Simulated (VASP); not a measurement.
OSZICAR of a VASP run on InN (wurtzite):

OSZICAR:
```
       N       E                     dE             d eps       ncg     rms          rms(c)
DAV:   1     0.303437963065E+03    0.30344E+03   -0.18742E+04  1326   0.234E+03
DAV:   2    -0.281478333850E+02   -0.33159E+03   -0.32446E+03  1368   0.493E+02
DAV:   3    -0.746464865816E+02   -0.46499E+02   -0.45959E+02  1762   0.192E+02
DAV:   4    -0.764014883827E+02   -0.17550E+01   -0.17492E+01  1604   0.390E+01
DAV:   5    -0.764677590381E+02   -0.66271E-01   -0.66243E-01  1814   0.690E+00    0.159E+01
DAV:   6    -0.656438784703E+02    0.10824E+02   -0.18296E+01  2174   0.799E+01    0.123E+01
DAV:   7    -0.632183718708E+02    0.24255E+01   -0.22536E+00  1332   0.140E+01    0.336E+00
DAV:   8    -0.637402475458E+02   -0.52188E+00   -0.63552E-01  1612   0.808E+00    0.249E+00
DAV:   9    -0.634568708247E+02    0.28338E+00   -0.55145E-01  1566   0.816E+00    0.839E-01
DAV:  10    -0.638656046479E+02   -0.40873E+00   -0.33692E-01  1336   0.618E+00    0.277E-01
DAV:  11    -0.638781143291E+02   -0.12510E-01   -0.14092E-02  1692   0.115E+00    0.283E-01
DAV:  12    -0.638791030345E+02   -0.98871E-03   -0.88442E-03  1770   0.169E+00    0.135E-01
DAV:  13    -0.638820651771E+02   -0.29621E-02   -0.54074E-03  1816   0.153E+00    0.467E-02
DAV:  14    -0.638823425753E+02   -0.27740E-03   -0.54051E-04  1680   0.242E-01    0.352E-02
DAV:  15    -0.638825299826E+02   -0.18741E-03   -0.13876E-04  1720   0.143E-01    0.446E-02
DAV:  16    -0.638825358683E+02   -0.58857E-05   -0.89521E-05  1794   0.859E-02    0.299E-02
DAV:  17    -0.638825176769E+02    0.18191E-04   -0.64781E-06  1662   0.255E-02    0.173E-02
DAV:  18    -0.638825378199E+02   -0.20143E-04   -0.59900E-06  1380   0.218E-02    0.106E-02
DAV:  19    -0.638825615260E+02   -0.23706E-04   -0.88501E-06  1332   0.300E-02    0.253E-03
DAV:  20    -0.638825619918E+02   -0.46573E-06   -0.42049E-07  1440   0.754E-03    0.598E-04
DAV:  21    -0.638825620545E+02   -0.62691E-07   -0.51777E-08   810   0.291E-03
   1 F= -.63882562E+02 E0= -.63882562E+02  d E =0.000000E+00
       N       E                     dE             ncg
       N       E                     dE             ncg
```

Question: Which electronic solver shows in the log?

Answer: It is blocked Davidson (ALGO = Normal, or the opening steps of other solvers). The INCAR had ALGO = Normal.

Question: Can the final energy be trusted as converged?

Answer: The run converged. It stopped with EDIFF = 1E-7, NELM = 100 (r2SCAN meta-GGA, plane waves, VASP's PBE PAW potentials (set 64)).

The compound is InN in the wurtzite structure. It was relaxed first.
